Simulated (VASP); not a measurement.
# 2H-WS2 5 layers, 2H (AA') in VASP, part 2 of 3

How does 2H-WS2 5 layers, 2H (AA') behave as a surface?

VASP 6.6.1; PBE, no spin polarisation; plane waves and PAW (S, W).

So far. Step 2 (Relaxing the slab): The run ended after 36 ionic steps, 2.511 eV below its first step, once forces and stress met EDIFFG = -0.02.

### Step 3. Potential and states of the slab

A static run writes the electrostatic potential without exchange and correlation (LVHAR), which is flat in the vacuum and gives the level to count from. The dipole correction cancels the field that unlike faces would set up across the vacuum.

The input, INCAR:

```
SYSTEM = WS2
PREC = Normal
ENCUT = 340
EDIFF = 1E-06
NELM = 120
ISMEAR = -1
SIGMA = 0.05
LREAL = Auto
ALGO = Fast
GGA = PE
NBANDS = 79
LASPH = .TRUE.
LORBIT = 11
LWAVE = .FALSE.
LCHARG = .TRUE.
IDIPOL = 3
LDIPOL = .TRUE.
DIPOL = 0.5 0.5 0.5
LVHAR = .TRUE.
LVACPOTAV = .TRUE.
LELF = .TRUE.
NEDOS = 1500
```

The input, POSCAR:

```
WS2
1.0
    3.1844025424      0.0000000000      0.0000000000
   -1.5922012712      2.7577734976      0.0000000000
    0.0000000000      0.0000000000     47.3781011621
S W
10 5
Direct
    0.3333333333      0.6666666667      0.1903680555
    0.3333333333      0.6666666667      0.2565375365
    0.0000000000      0.0000000000      0.3305373372
    0.0000000000      0.0000000000      0.3967070504
    0.3333333333      0.6666666667      0.4669444990
    0.3333333333      0.6666666667      0.5330555010
    0.0000000000      0.0000000000      0.6032929496
    0.0000000000      0.0000000000      0.6694626628
    0.3333333333      0.6666666667      0.7434624635
    0.3333333333      0.6666666667      0.8096319445
    0.0000000000      0.0000000000      0.2234565302
    0.3333333333      0.6666666667      0.3636169350
    0.0000000000      0.0000000000      0.5000000000
    0.3333333333      0.6666666667      0.6363830650
    0.0000000000      0.0000000000      0.7765434698
```

The input, KPOINTS:

```
Automatic mesh
0
Gamma
12 12 1
0 0 0
```

Potentials, in the order of the species: S and W (PBE family, release 64).

Launch:

```
$ mpirun -np 4 vasp_std
```

What it wrote:

```text
[banner, memory and clock lines left out]
running    4 mpi-ranks, on    1 nodes
 distrk:  each k-point on    4 cores,    1 groups
 distr:  one band on    1 cores,    4 groups

 POSCAR found type information on POSCAR S W
 POSCAR found :  2 types and      15 ions
 LDA part: xc-table for (Slater+PW92), standard interpolation
|                                                                             |
|           W    W    AA    RRRRR   N    N  II  N    N   GGGG   !!!           |
|           W    W   A  A   R    R  NN   N  II  NN   N  G    G  !!!           |
|           W    W  A    A  R    R  N N  N  II  N N  N  G       !!!           |
|           W WW W  AAAAAA  RRRRR   N  N N  II  N  N N  G  GGG   !            |
|           WW  WW  A    A  R   R   N   NN  II  N   NN  G    G                |
|           W    W  A    A  R    R  N    N  II  N    N   GGGG   !!!           |
|                                                                             |
|     The number of bands has been changed from the values supplied in        |
|     The orbitals not found in the WAVECAR file will be initialized with     |
|     random numbers, which is usually adequate. For correlated               |
|     calculations, however, you should redo the groundstate calculation.     |
|     I found NBANDS = 79. Now, NBANDS = 80.                                  |
|                                                                             |

 POSCAR, INCAR and KPOINTS ok, starting setup
 FFT: planning ... GRIDC
 FFT: planning ... GRID_SOFT
 FFT: planning ... GRID
 WAVECAR not read
 entering main loop
       N       E                     dE             d eps       ncg     rms          rms(c)
DAV:   1     0.408405585811E+03    0.40841E+03   -0.28674E+04  3072   0.677E+02
DAV:   2    -0.826777910010E+02   -0.49108E+03   -0.46150E+03  4032   0.191E+02
DAV:   3    -0.124735308070E+03   -0.42058E+02   -0.41213E+02  3720   0.553E+01
DAV:   4    -0.125868182033E+03   -0.11329E+01   -0.11299E+01  4040   0.988E+00
DAV:   5    -0.125898899066E+03   -0.30717E-01   -0.30704E-01  3920   0.159E+00    0.626E+01
RMM:   6    -0.119428704241E+03    0.64702E+01   -0.13635E+01  3265   0.833E+00    0.256E+01
RMM:   7    -0.118577616231E+03    0.85109E+00   -0.37506E+00  3243   0.524E+00    0.152E+01
RMM:   8    -0.118597764580E+03   -0.20148E-01   -0.18583E+00  3692   0.348E+00    0.359E+00
RMM:   9    -0.118543781279E+03    0.53983E-01   -0.26400E-01  3593   0.204E+00    0.277E+00
RMM:  10    -0.118543822101E+03   -0.40821E-04   -0.64673E-02  3695   0.653E-01    0.230E+00
RMM:  11    -0.118544457922E+03   -0.63582E-03   -0.10392E-02  3875   0.304E-01    0.117E+00
RMM:  12    -0.118544785211E+03   -0.32729E-03   -0.35151E-03  4037   0.143E-01    0.786E-01
RMM:  13    -0.118544731654E+03    0.53557E-04   -0.49033E-04  3690   0.640E-02    0.460E-01
RMM:  14    -0.118544771161E+03   -0.39507E-04   -0.18985E-04  3934   0.392E-02    0.230E-01
RMM:  15    -0.118544865528E+03   -0.94367E-04   -0.50142E-05  3992   0.197E-02    0.832E-02
RMM:  16    -0.118544921301E+03   -0.55774E-04   -0.15573E-05  3723   0.109E-02    0.465E-02
RMM:  17    -0.118545054079E+03   -0.13278E-03   -0.15832E-05  3862   0.885E-03    0.193E-02
RMM:  18    -0.118545091508E+03   -0.37428E-04   -0.39285E-06  3253   0.482E-03    0.290E-02
RMM:  19    -0.118545122824E+03   -0.31316E-04   -0.23544E-06  3103   0.292E-03    0.317E-02
RMM:  20    -0.118545137080E+03   -0.14256E-04   -0.13155E-06  2989   0.222E-03    0.868E-03
RMM:  21    -0.118545138151E+03   -0.10707E-05   -0.17015E-07  2215   0.119E-03    0.711E-03
RMM:  22    -0.118545139766E+03   -0.16150E-05   -0.55050E-08  1818   0.671E-04    0.379E-03
RMM:  23    -0.118545141389E+03   -0.16237E-05   -0.46636E-08  1894   0.628E-04    0.238E-03
RMM:  24    -0.118545142113E+03   -0.72363E-06   -0.42540E-09  1303   0.475E-04
|                                                                             |
|           W    W    AA    RRRRR   N    N  II  N    N   GGGG   !!!           |
|           W    W   A  A   R    R  NN   N  II  NN   N  G    G  !!!           |
|           W    W  A    A  R    R  N N  N  II  N N  N  G       !!!           |
|           W WW W  AAAAAA  RRRRR   N  N N  II  N  N N  G  GGG   !            |
|           WW  WW  A    A  R   R   N   NN  II  N   NN  G    G                |
|           W    W  A    A  R    R  N    N  II  N    N   GGGG   !!!           |
|                                                                             |
|     Did not find any points to average over, which means that no vacuum     |
|     field-free region was found. Please increase the size of  your cell     |
|     in the dimension of the dipole correction to obtain accurate            |
|     workfunction values.                                                    |
|                                                                             |

   1 F= -.11854514E+03 E0= -.11854514E+03  d E =-.134748E-06
```

Run time: 52 s. Hardware: 4 MPI ranks of AMD EPYC 9R45, shared host; peak memory 0.61 GiB; 2.7 min of CPU time.

From OUTCAR (step 3):

```text
  LATTYP: Found a hexagonal cell.
 ALAT       =     3.1844025424
 C/A-ratio  =    14.8781759000

The static configuration has the point symmetry D_3h.

 Found     19 irreducible k-points:

   k-points           NKPTS =     19   k-points in BZ     NKDIM =     19   number of bands    NBANDS=     80

   dimension x,y,z NGX =    14 NGY =   14 NGZ =  216
   dimension x,y,z NGXF=    28 NGYF=   28 NGZF=  432

   ENCUT  =  340.0 eV  24.99 Ry    5.00 a.u.   4.79  4.79 71.23*2*pi/ulx,y,z

   NELECT =      90.0000    total number of electrons

 dipolmoment           0.000000      0.000000     -0.000000 electrons x Angstroem

 E-fermi :   2.6640

 k-point     1 :       0.0000    0.0000    0.0000
  band No.  band energies     occupation
    ...
     41       1.2824      2.00000
     42       1.5114      2.00000
     43       1.7204      2.00000
     44       1.9001      2.00000
     45       2.0524      1.99999
     46       4.4992      0.00000
     47       4.4992      0.00000
     48       4.5027      0.00000
     49       4.5027      0.00000
     50       4.5057      0.00000
    ...

 k-point     2 :       0.0833    0.0000    0.0000
  band No.  band energies     occupation
    ...
     41       1.2686      2.00000
     42       1.4650      2.00000
     43       1.6360      2.00000
     44       1.7769      2.00000
     45       1.8911      2.00000
     46       4.3597      0.00000
     47       4.3705      0.00000
     48       4.3877      0.00000
     49       4.3921      0.00000
     50       4.4066      0.00000
    ...

  Total       -0.3616982     -0.3616982      1.0530929     -0.0000000      0.0000000      0.0000000
  in kB       -1.3928126     -1.3928126      4.0552074     -0.0000000      0.0000000      0.0000000
  external PRESSURE =       0.4231940 kB  Pullay stress =       0.0000000 kB

  energy-cutoff  :      340.00
  volume of cell :      416.07
      direct lattice vectors                 reciprocal lattice vectors
     3.184402542  0.000000000  0.000000000     0.314030650  0.181305680  0.000000000
    -1.592201271  2.757773498  0.000000000     0.000000000  0.362611361  0.000000000
     0.000000000  0.000000000 47.378101162     0.000000000  0.000000000  0.021106798

 POSITION                                       TOTAL-FORCE (eV/Angst)
 -----------------------------------------------------------------------------------
     -0.00000      1.83852      9.01928         0.000000      0.000000     -0.030100
     -0.00000      1.83852     12.15426        -0.000000      0.000000      0.010709
      0.00000      0.00000     15.66023         0.000000      0.000000     -0.002146
      0.00000      0.00000     18.79523        -0.000000     -0.000000     -0.030266
     -0.00000      1.83852     22.12294        -0.000000     -0.000000     -0.015682
     -0.00000      1.83852     25.25516        -0.000000     -0.000000      0.015682
      0.00000      0.00000     28.58287        -0.000000     -0.000000      0.030266
      0.00000      0.00000     31.71787         0.000000     -0.000000      0.002146
     -0.00000      1.83852     35.22384        -0.000000     -0.000000     -0.010709
     -0.00000      1.83852     38.35882         0.000000      0.000000      0.030100
      0.00000      0.00000     10.58695         0.000000     -0.000000     -0.028825
     -0.00000      1.83852     17.22748         0.000000     -0.000000      0.008555
      0.00000      0.00000     23.68905         0.000000     -0.000000     -0.000000
     -0.00000      1.83852     30.15062         0.000000     -0.000000     -0.008555
      0.00000      0.00000     36.79116         0.000000      0.000000      0.028825
 -----------------------------------------------------------------------------------
    total drift:                                0.000027     -0.000015     -0.000000

  FREE ENERGIE OF THE ION-ELECTRON SYSTEM (eV)
  ---------------------------------------------------
  free  energy   TOTEN  =      -118.5451421129 eV

  energy  without entropy=     -118.5451419781  energy(sigma->0) =     -118.54514205

 vacuum level on the upper side and lower side of the slab         7.321         7.321

 total charge
# of ion       s       p       d       tot
------------------------------------------
    1        1.359   2.357   0.000   3.716
    2        1.359   2.357   0.000   3.716
    3        1.359   2.357   0.000   3.716
    4        1.360   2.356   0.000   3.716
    5        1.359   2.357   0.000   3.716
    6        1.359   2.357   0.000   3.716
    7        1.360   2.356   0.000   3.716
    8        1.359   2.357   0.000   3.716
    9        1.359   2.357   0.000   3.716
   10        1.359   2.357   0.000   3.716
   11        0.561   0.702   4.247   5.511
   12        0.561   0.702   4.248   5.511
   13        0.562   0.703   4.251   5.515
   14        0.561   0.702   4.248   5.511
   15        0.561   0.702   4.247   5.511
--------------------------------------------------
tot         16.400  27.078  21.241  64.719

[... 1 part as in an earlier step ...]

[... 7 further parts left out ...]
```

Numbers from this step:

```
electronic cycles                                 : 24
free energy (TOTEN)                               : -118.5451 eV
Fermi energy                                      : 2.664 eV
vacuum levels                                     : 7.321, 7.321 eV
ionisation potentials of the upper and lower face : 5.269, 5.269 eV
electron affinities of the upper and lower face   : 3.934, 3.934 eV
least direct gap on the k-mesh                    : 1.754 eV
```

The density of states has structure finer than the step of the table below, so its rows give means over 1 eV, whole bins alone (the curve runs from -12.0 to 9.28 eV). Peaks (eV: height): total -4.7: 21.8, -3.8: 22.2, -2.4: 22.5, 2.3: 25.3; S s -4.7: 1.05, -2.5: 0.346, 6.4: 0.328, 7.0: 0.413; S p -6.1: 5.13, -4.7: 6.71, -3.8: 8.27, -2.4: 9.62; W s -6.4: 1.31, -6.1: 1.45, 6.1: 1.24, 6.8: 1.16; W p -4.7: 0.972, -2.4: 1.34, 7.9: 0.997, 8.7: 0.839.

Means over bins of 0.072 eV. The density of states by energy, zero at the valence-band top; means over each step; values in states/eV/cell:

```csv
energy (eV),total,S s,S p,W s,W p,W d
-8,0,0,0,0,0,0
-7,2.43,0.0626,0.698,0.367,0.0611,0.342
-6,11.1,0.185,3.40,0.762,0.321,2.67
-5,11.9,0.528,3.80,0.635,0.536,2.57
-4,12.0,0.131,4.32,0.0903,0.430,3.67
-3,11.2,0.113,4.17,0.0704,0.461,3.42
-2,12.0,0.150,5.31,0.0509,0.782,2.08
-1,8.92,0.0697,1.62,0.0741,0.247,4.95
0,0.527,0.00735,0.0897,0.00904,0.00294,0.316
1,0.549,0.00708,0.0713,0.0124,0.00418,0.303
2,15.5,0.151,2.63,0.134,0.163,9.05
3,13.8,0.241,2.00,0.122,0.141,7.99
4,8.35,0.187,2.02,0.0155,0.0387,3.84
5,4.47,0.171,0.527,0.539,0.0699,1.21
6,5.44,0.154,0.426,0.924,0.183,0.336
7,7.83,0.312,0.662,0.849,0.424,0.390
8,9.45,0.214,0.670,0.221,0.726,0.577
```

The planar average of the electrostatic potential oscillates, so the rows of the table below give means over windows of 2.41 Å about each position, cut where the curve ends. Its maxima inside the range that stand out by 2 % of the span (Å: eV): 9.9: -6.70, 11.4: -6.69, 13.9: 4.27, 16.5: -6.60, 18.0: -6.60, 20.5: 4.13, 22.9: -6.62, 24.5: -6.62, 26.9: 4.13, 29.4: -6.60, 30.9: -6.60, 33.5: 4.27, 36.0: -6.69, 37.5: -6.70. Its first 14 minima: 9.1: -15.2, 10.6: -10.6, 12.2: -15.2, 15.7: -15.3, 17.2: -10.6, 18.8: -15.3, 22.2: -15.3, 23.7: -10.6, 25.2: -15.3, 28.6: -15.3, 30.2: -10.6, 31.7: -15.3, 35.2: -15.2, 36.7: -10.6.

Zero at the Fermi level. The planar average of the electrostatic potential by height; means over each step:

height (Å), planar average of the electrostatic potential (eV) and a bar from the least value:
```
     1.21        4.7 ##############################
     3.62        4.7 ##############################
     6.03        4.6 ##############################
     8.44       -4.5 ############
    10.85       -9.2 ##
    13.26       -1.2 ##################
    15.67       -7.4 ######
    18.08      -10.4 
    20.48        1.4 ########################
    22.90      -10.5 
    25.30       -7.1 #######
    27.72       -2.9 ###############
    30.12       -8.8 ###
    32.54       -3.2 ##############
    34.95       -6.0 #########
    37.36      -10.2 #
    39.77        1.4 ########################
    42.17        4.7 ##############################
    44.59        4.7 ##############################
    47.00        4.7 ##############################
```

Density of states in the PAW spheres, an atom over height of the layer and energy from the Fermi level.

Ten even steps from '0' (0.00 states/eV) to '9' (1.32 states/eV), each cell a mean:
```
000000000000000
000000000000000
000000000000000
000000000000000
030030030030030
171171171171171
191191191191191
332232232232233
444444444444444
676676676676676
252252252252252
252252252252252
474474474474474
363363363363363
242242242242242
484474474474484
132232232232231
242242242242242
373363363363373
141142242241141
010011121110010
000000000000000
```
Columns: height of the layer (Å) from 9 to 38.4 (not evenly spaced); rows upwards: energy from the Fermi level (eV) from -7.9 to 0.5.

ELF in the ca plane at fractional y = 0.667, with atoms of S and W within 0.2 Å of it. It is the smooth field of the valence electrons, not physical close to the nuclei.

Ten even steps from '0' (0.00) to '9' (0.94), each cell a mean:
```
00000000000000100112332121123210001578776433
00000000000000000112332121123211001578876433
00000000000000223567775222467765200356765222
00000000000000367999887423788899610023443100
00000000000000479997467424764799820001222000
00000000000000379997467424764799820001222000
00000000000000268998887423788899610023443100
00000000000000134678875322578876200356664222
```
Columns run along c (16.0 Å, from fractional 0.04 to 0.38 of the cell), rows up along a (3.2 Å). Atoms in or near the plane, at fractional coordinates: S at (0.19, 0.33), S at (0.26, 0.33), W at (0.36, 0.33).

Valence density in the ca plane at fractional y = 0.667, with atoms of S and W within 0.2 Å of it. It is the smooth field of the valence electrons, not physical close to the nuclei.

Values in units of 1e-1 e/Å³, 5 rows by 16 columns, each cell a mean:
```
0.0 0.0 0.0 0.0 0.0 0.1 0.7 2.1 3.5 3.1 1.8 0.5 0.5 3.8 4.7 2.7
0.0 0.0 0.0 0.0 0.0 0.1 1.7 4.7 3.6 3.8 4.4 1.1 0.4 2.7 4.2 3.6
0.0 0.0 0.0 0.0 0.0 0.3 6.1 9.1 4.4 6.1 9.1 4.0 0.3 1.1 3.7 6.3
0.0 0.0 0.0 0.0 0.0 0.4 7.1 7.5 4.7 6.6 7.5 4.9 0.3 0.9 3.9 6.9
0.0 0.0 0.0 0.0 0.0 0.2 3.1 7.3 3.8 4.6 7.1 1.9 0.3 2.1 3.9 4.6
```
Columns run along c (16.0 Å, from fractional 0.04 to 0.38 of the cell), rows up along a (3.2 Å). Atoms in or near the plane, at fractional coordinates: S at (0.19, 0.33), S at (0.26, 0.33), W at (0.36, 0.33).

Electrostatic potential energy in the ca plane at fractional y = 0.667, with atoms of S and W within 0.2 Å of it. With pseudopotentials it is smooth inside the atoms' cores, unlike the true potential.

Ten even steps from '0' (-68 eV) to '9' (7 eV), each cell a mean:
```
99999999999999999999998777899999999998889989
99999999999999999999998777899999999998889999
99999999999999999998888888888899999999888878
99999999999999999974368888863479999999987666
99999999999999999830017999710048999999987545
99999999999999999830017999700038999999987545
99999999999999999962258888852379999999987656
99999999999999999998888888888899999999988777
```
Columns run along c (16.0 Å, from fractional 0.04 to 0.38 of the cell; values clipped at the 3rd and 97th percentile), rows up along a (3.2 Å). Atoms in or near the plane, at fractional coordinates: S at (0.19, 0.33), S at (0.26, 0.33), W at (0.36, 0.33).

The density of states holds every band computed, so its fall toward the upper end of the range is no gap.

The map of layer states is cut here 0.5 eV above the Fermi level, so it leaves out the states above that.

The vacuum level lies 5.27 eV above the highest filled level at the upper face; both faces agree, as the slab has next to no dipole.

The program found no field-free point at its default tolerance, but its printed level agrees with the flat part of the planar average.

(Part 2 of 3 ends here.)

[Lines on the potential files, build, host, timing and source positions are cut from VASP's logs without a mark.]

[Logs are printed without paths, hosts, clocks, repeated set-up lines and the standing remarks that a program may print on its own settings, such as how far it seeks lower states.]

[Hosts, paths, dates, database ids (printed as entryN), source tags and the programs' standing remarks are cut or masked in the printed files.]

[In band tables of VASP the shares of atoms and orbitals are scaled to a sum of 1 inside the atoms' spheres.]

[Runs that stopped without an error message from VASP are left out.]
